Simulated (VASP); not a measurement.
OSZICAR of a VASP run on BeCl2 (space group Ibam):

OSZICAR:
```
...
RMM:   5    -0.772712456202E+00   -0.17853E-01   -0.33187E-03  3250   0.361E-01    0.392E-02
RMM:   6    -0.772629227077E+00    0.83229E-04   -0.20658E-04  3283   0.707E-02    0.245E-02
RMM:   7    -0.773150620104E+00   -0.52139E-03   -0.26447E-05  3258   0.271E-02    0.962E-03
RMM:   8    -0.773200934953E+00   -0.50315E-04   -0.12755E-05  3198   0.166E-02    0.235E-03
RMM:   9    -0.773194292075E+00    0.66429E-05   -0.11573E-06  3296   0.367E-03    0.375E-04
RMM:  10    -0.773203923004E+00   -0.96309E-05   -0.95753E-07  3185   0.110E-03    0.183E-04
RMM:  11    -0.773203780843E+00    0.14216E-06   -0.92363E-07  2842   0.802E-04    0.682E-05
RMM:  12    -0.773203189953E+00    0.59089E-06   -0.10670E-06  2032   0.749E-04    0.915E-06
 Linear response DOF=           6
 Linear response progress:
  Degree of freedom:   1/  6
       N       E                     dE             d eps       ncg     rms          rms(c)
RMM:   1    -0.121135063929E-01   -0.12114E-01   -0.88714E-03  7015   0.781E-01
RMM:   2    -0.900148919967E-02    0.31120E-02   -0.12811E-03  4788   0.230E-01    0.132E-01
RMM:   3    -0.885752939219E-02    0.14396E-03   -0.30156E-04  4875   0.781E-02    0.687E-02
RMM:   4    -0.885356770741E-02    0.39617E-05   -0.13060E-04  4875   0.528E-02    0.160E-02
RMM:   5    -0.885354424096E-02    0.23466E-07   -0.76869E-06  4874   0.162E-02    0.387E-03
RMM:   6    -0.885368332624E-02   -0.13909E-06   -0.54988E-07  4886   0.435E-03    0.215E-03
RMM:   7    -0.885145431803E-02    0.22290E-05   -0.19530E-07  4872   0.180E-03    0.478E-04
RMM:   8    -0.885149257780E-02   -0.38260E-07    0.12905E-08  4890   0.596E-04    0.111E-04
RMM:   9    -0.885157567171E-02   -0.83094E-07    0.78991E-08  4892   0.187E-04    0.489E-05
RMM:  10    -0.885164838076E-02   -0.72709E-07    0.81146E-08  4899   0.954E-05    0.196E-05
RMM:  11    -0.885163149981E-02    0.16881E-07    0.76641E-08  4993   0.690E-05    0.553E-06
RMM:  12    -0.885163300399E-02   -0.15042E-08    0.74986E-08  5041   0.525E-05    0.243E-06
 Linear response progress:
  Degree of freedom:   2/  6
       N       E                     dE             d eps       ncg     rms          rms(c)
RMM:   1    -0.122700102235E-01   -0.12270E-01   -0.89641E-03  7037   0.785E-01
RMM:   2    -0.911485605343E-02    0.31552E-02   -0.12671E-03  4787   0.230E-01    0.133E-01
RMM:   3    -0.896290741377E-02    0.15195E-03   -0.33004E-04  4879   0.794E-02    0.691E-02
RMM:   4    -0.895262008908E-02    0.10287E-04   -0.14847E-04  4880   0.537E-02    0.163E-02
RMM:   5    -0.894933428206E-02    0.32858E-05   -0.34533E-06  4882   0.170E-02    0.391E-03
RMM:   6    -0.894903273586E-02    0.30155E-06    0.37318E-06  4882   0.491E-03    0.228E-03
RMM:   7    -0.894669251843E-02    0.23402E-05    0.12036E-06  4871   0.215E-03    0.567E-04
RMM:   8    -0.894684760217E-02   -0.15508E-06    0.49235E-07  4888   0.663E-04    0.185E-04
RMM:   9    -0.894706213502E-02   -0.21453E-06    0.14698E-07  4888   0.275E-04    0.580E-05
RMM:  10    -0.894714714771E-02   -0.85013E-07   -0.76762E-09  4897   0.128E-04    0.286E-05
RMM:  11    -0.894713011070E-02    0.17037E-07    0.21220E-08  4995   0.859E-05    0.959E-06
RMM:  12    -0.894712860433E-02    0.15064E-08    0.36935E-09  5048   0.631E-05    0.321E-06
 Linear response progress:
  Degree of freedom:   3/  6
       N       E                     dE             d eps       ncg     rms          rms(c)
RMM:   1    -0.138734718472E-01   -0.13873E-01   -0.10551E-02  7055   0.858E-01
RMM:   2    -0.969376039735E-02    0.41797E-02   -0.15177E-03  4823   0.254E-01    0.173E-01
RMM:   3    -0.948447792073E-02    0.20928E-03   -0.46614E-04  4884   0.101E-01    0.862E-02
RMM:   4    -0.950144560547E-02   -0.16968E-04   -0.18126E-04  4901   0.630E-02    0.195E-02
RMM:   5    -0.951555540571E-02   -0.14110E-04   -0.65201E-05  4866   0.204E-02    0.462E-03
RMM:   6    -0.951621846200E-02   -0.66306E-06   -0.12700E-05  4885   0.508E-03    0.240E-03
RMM:   7    -0.951384157001E-02    0.23769E-05   -0.16462E-06  4885   0.204E-03    0.427E-04
RMM:   8    -0.951344848491E-02    0.39309E-06   -0.54824E-07  4891   0.671E-04    0.177E-04
RMM:   9    -0.951362807966E-02   -0.17959E-06    0.46809E-07  4893   0.291E-04    0.621E-05
RMM:  10    -0.951369223171E-02   -0.64152E-07    0.18082E-07  4903   0.118E-04    0.280E-05
RMM:  11    -0.951365519943E-02    0.37032E-07    0.20810E-07  4961   0.728E-05    0.540E-06
RMM:  12    -0.951366558255E-02   -0.10383E-07    0.13860E-07  5115   0.539E-05    0.374E-06
RMM:  13    -0.951366667994E-02   -0.10974E-08    0.11694E-07  5066   0.487E-05    0.922E-07
RMM:  14    -0.951367104877E-02   -0.43688E-08    0.10890E-07  4491   0.472E-05    0.342E-07
RMM:  15    -0.951366560418E-02    0.54446E-08    0.15301E-07  4189   0.466E-05    0.114E-07
RMM:  16    -0.951366558288E-02    0.21296E-10    0.15242E-07  4256   0.465E-05    0.861E-08
 Linear response progress:
  Degree of freedom:   4/  6
       N       E                     dE             d eps       ncg     rms          rms(c)
RMM:   1    -0.199853817236E+00   -0.19985E+00    0.79203E-03  5939   0.283E+00
RMM:   2    -0.198151075666E+00    0.17027E-02   -0.31194E-03  4501   0.328E-01    0.122E-01
RMM:   3    -0.198349575909E+00   -0.19850E-03   -0.33551E-04  4834   0.889E-02    0.591E-02
RMM:   4    -0.198583784959E+00   -0.23421E-03   -0.16083E-04  4888   0.546E-02    0.166E-02
RMM:   5    -0.198546185284E+00    0.37600E-04   -0.20265E-05  4889   0.214E-02    0.740E-03
RMM:   6    -0.198576315705E+00   -0.30130E-04   -0.13401E-06  4891   0.660E-03    0.390E-03
RMM:   7    -0.198578293685E+00   -0.19780E-05    0.16622E-08  4894   0.237E-03    0.104E-03
RMM:   8    -0.198574594274E+00    0.36994E-05   -0.20524E-07  4896   0.119E-03    0.327E-04
RMM:   9    -0.198576089181E+00   -0.14949E-05   -0.31702E-09  4891   0.473E-04    0.995E-05
RMM:  10    -0.198576099347E+00   -0.10165E-07    0.33843E-08  4951   0.280E-04    0.355E-05
RMM:  11    -0.198576034598E+00    0.64748E-07   -0.12123E-08  5088   0.249E-04    0.233E-05
RMM:  12    -0.198575978694E+00    0.55904E-07    0.17755E-07  5292   0.228E-04    0.512E-06
RMM:  13    -0.198575992880E+00   -0.14186E-07   -0.10167E-08  5388   0.220E-04    0.239E-06
RMM:  14    -0.198575992036E+00    0.84464E-09    0.90877E-08  5223   0.217E-04    0.155E-06
 Linear response progress:
  Degree of freedom:   5/  6
       N       E                     dE             d eps       ncg     rms          rms(c)
RMM:   1    -0.201157622537E+00   -0.20116E+00    0.97720E-03  5974   0.283E+00
RMM:   2    -0.199623470917E+00    0.15342E-02   -0.29565E-03  4526   0.324E-01    0.123E-01
RMM:   3    -0.199821155864E+00   -0.19768E-03   -0.35146E-04  4837   0.893E-02    0.592E-02
RMM:   4    -0.200055697714E+00   -0.23454E-03   -0.17720E-04  4864   0.556E-02    0.167E-02
RMM:   5    -0.200013453013E+00    0.42245E-04   -0.18374E-05  4880   0.219E-02    0.744E-03
RMM:   6    -0.200042983097E+00   -0.29530E-04   -0.19276E-06  4885   0.656E-03    0.400E-03
RMM:   7    -0.200045917381E+00   -0.29343E-05   -0.38389E-07  4892   0.271E-03    0.109E-03
RMM:   8    -0.200041586247E+00    0.43311E-05   -0.11031E-07  4896   0.134E-03    0.375E-04
RMM:   9    -0.200043345684E+00   -0.17594E-05   -0.12787E-07  4869   0.575E-04    0.134E-04
RMM:  10    -0.200043269247E+00    0.76436E-07   -0.14110E-07  4967   0.327E-04    0.435E-05
RMM:  11    -0.200043096663E+00    0.17258E-06   -0.93148E-08  5080   0.286E-04    0.209E-05
RMM:  12    -0.200043051920E+00    0.44743E-07   -0.56496E-08  5329   0.255E-04    0.797E-06
RMM:  13    -0.200043096614E+00   -0.44694E-07   -0.92089E-08  5445   0.248E-04    0.273E-06
RMM:  14    -0.200043091459E+00    0.51550E-08    0.76979E-08  5462   0.244E-04    0.132E-06
 Linear response progress:
  Degree of freedom:   6/  6
       N       E                     dE             d eps       ncg     rms          rms(c)
RMM:   1    -0.200651468791E+00   -0.20065E+00    0.12618E-02  8958   0.284E+00
RMM:   2    -0.198179028054E+00    0.24724E-02   -0.38257E-03  7382   0.345E-01    0.105E-01
RMM:   3    -0.198516968189E+00   -0.33794E-03   -0.51428E-04  7878   0.101E-01    0.527E-02
RMM:   4    -0.198848653259E+00   -0.33169E-03   -0.25148E-04  7856   0.637E-02    0.169E-02
RMM:   5    -0.198738680828E+00    0.10997E-03   -0.19003E-05  7766   0.209E-02    0.574E-03
RMM:   6    -0.198798774590E+00   -0.60094E-04   -0.32647E-06  7745   0.771E-03    0.325E-03
RMM:   7    -0.198791916872E+00    0.68577E-05   -0.11357E-07  8054   0.204E-03    0.544E-04
RMM:   8    -0.198787878012E+00    0.40389E-05   -0.19726E-09  7853   0.705E-04    0.147E-04
RMM:   9    -0.198786546494E+00    0.13315E-05    0.19841E-08  8065   0.458E-04    0.456E-05
RMM:  10    -0.198786834429E+00   -0.28794E-06    0.12169E-08  8107   0.283E-04    0.490E-05
RMM:  11    -0.198786936735E+00   -0.10231E-06   -0.74123E-08  8332   0.252E-04    0.763E-06
RMM:  12    -0.198786948818E+00   -0.12083E-07   -0.67962E-09  8564   0.238E-04    0.469E-06
RMM:  13    -0.198786926189E+00    0.22630E-07    0.83320E-08  8710   0.235E-04    0.118E-06
RMM:  14    -0.198786919944E+00    0.62446E-08    0.81634E-08  8699   0.232E-04    0.472E-07
 Linear response finished
```

**Question.** Which electronic solver shows in the log?

**Answer.** The RMM lines come from the linear-response solver (LEPSILON = .TRUE., IBRION = 8), which prints this label whatever ALGO says. They don't point to ALGO = Fast or VeryFast: the INCAR had ALGO = Normal, which uses blocked Davidson for the ground state. That part of the log is cut here.

**Question.** Do the energies in this part of the log show that the total energy is converged?

**Answer.** No. They belong to the linear response and aren't total energies. They do show that the response to all 6 degrees of freedom finished well within the step limit. The run used EDIFF = 1E-8, NELM = 100 (LDA (Ceperley-Alder, Perdew-Zunger), plane waves, VASP's LDA PAW potentials (set 64)).

The structure comes from a computed database's BeCl2 entry (Ibam). The cell was not relaxed at this level. The run is one of a series of settings (EDIFF = 1E-8, IBRION = 8, LEPSILON = .TRUE., NSW = 1 against the base run), some of them coarse on purpose.
